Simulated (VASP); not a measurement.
A run of VASP 6.6.1 is set up as follows.

The input INCAR:

```
SYSTEM = B
PREC = Accurate ; ENCUT = 600
EDIFF = 1E-6 ; ISMEAR = -1
SIGMA = 0.08 ; LREAL = .FALSE.
LASPH = .TRUE. ; NELM = 80
ALGO = Normal ; ISIF = 3
LWAVE = .FALSE. ; LCHARG = .FALSE.
GGA = PE ; IBRION = 2
NSW = 32 ; EDIFFG = -0.005
PSTRESS = 1000.0
```

The input KPOINTS:

```
regular mesh
0
G
  23 23 12
  0 0 0
```

POSCAR

```
B
1.0
    1.7354459172      0.0000000000      0.0000000000
   -0.8677229586      1.5029402512      0.0000000000
    0.0000000000      0.0000000000      3.7130722337
B
2
Direct
    0.3333333333      0.6666666667      0.2500000000
    0.6666666667      0.3333333333      0.7500000000
```

Potentials or basis: VASP PAW PBE potentials, release 64 (B).

Command:

```sh
$ cat potpaw_PBE.64/B/POTCAR > POTCAR
$ mpirun -np 1 vasp_std > vasp.out
```

Question: Estimate the band gap on the k mesh.

Answer: None (metal or under the smearing width).

Final structure:
```
B
1.0
     1.73545    0.00000    0.00000
    -0.86772    1.50294    0.00000
     0.00000    0.00000    3.71307
B
2
Cartesian
  0.0000 1.0020 0.9283
  0.8677 0.5010 2.7848
```

Caveat: the relaxation stopped at its first step, so nothing moved.

Run time: the PBE cell relaxation behind this (2 atoms in its input) took 18 s of wall time on one MPI rank of Intel Xeon Platinum 8488C (Sapphire Rapids). The host was shared with other jobs, which can slow a run.
